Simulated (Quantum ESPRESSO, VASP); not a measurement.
VASP input:

### POSCAR
```
MgCl2
1
    3.6323140000     0.0000000000     0.0000000000
   -1.8161570000     3.1456760000     0.0000000000
    0.0000000000     0.0000000000     5.9375110000
Mg Cl
1 2
Direct
  0.0000000000   0.0000000000   0.0000000000
  0.3333330000   0.6666670000   0.2289900000
  0.6666670000   0.3333330000   0.7710100000
```

### KPOINTS
```
Automatic mesh
0
Gamma
5 5 3
0 0 0
```

INCAR:
```
SYSTEM=MgCl2
PREC=Accurate; ENCUT=300; LREAL=F
LASPH=T
EDIFF=1E-6; NELM=100; ALGO=Normal
ISMEAR=-1; SIGMA=0.01
GGA=PS
ISIF=2
LWAVE=F; LCHARG=F
```

POTCAR, in this order: Mg Cl (PBE.64 set). Program: vasp_std.

### Question
Translate it to Quantum ESPRESSO.

### Answer
One input that does it (PBEsol, GBRV 1.5 ultrasoft (PBESOL) pseudopotentials):
```
&control
   calculation = 'scf'
   prefix = 'pwscf'
   outdir = './tmp/'
   pseudo_dir = './'
   tprnfor = .true.
   tstress = .true.
/
&system
   ibrav = 0
   nat = 3
   ntyp = 2
   ecutwfc = 40
   ecutrho = 200
   occupations = 'smearing'
   smearing = 'fermi-dirac'
   degauss = 0.000734986
/
&electrons
   conv_thr = 1.0d-8
   mixing_beta = 0.3
/
ATOMIC_SPECIES
Mg    24.3050  mg_pbesol_v1.4.uspp.F.UPF
Cl    35.4500  cl_pbesol_v1.4.uspp.F.UPF
CELL_PARAMETERS bohr
   6.8640784421     0.0000000000     0.0000000000
  -3.4320392210     5.9444663044     0.0000000000
   0.0000000000     0.0000000000    11.2202696519
ATOMIC_POSITIONS crystal
Mg    0.0000000000    0.0000000000    0.0000000000
Cl    0.3333333333    0.6666666667    0.2289900000
Cl    0.6666666667    0.3333333333    0.7710100000
K_POINTS automatic
5 5 3  0 0 0
```
The two runs describe the same crystal, functional and task. Each code takes its own potentials, basis and convergence tests.

The structure comes from a computed database's MgCl2 entry (P-3m1); how it stands against other phases isn't given here. The cell was not relaxed at this level, and it may have been scaled.
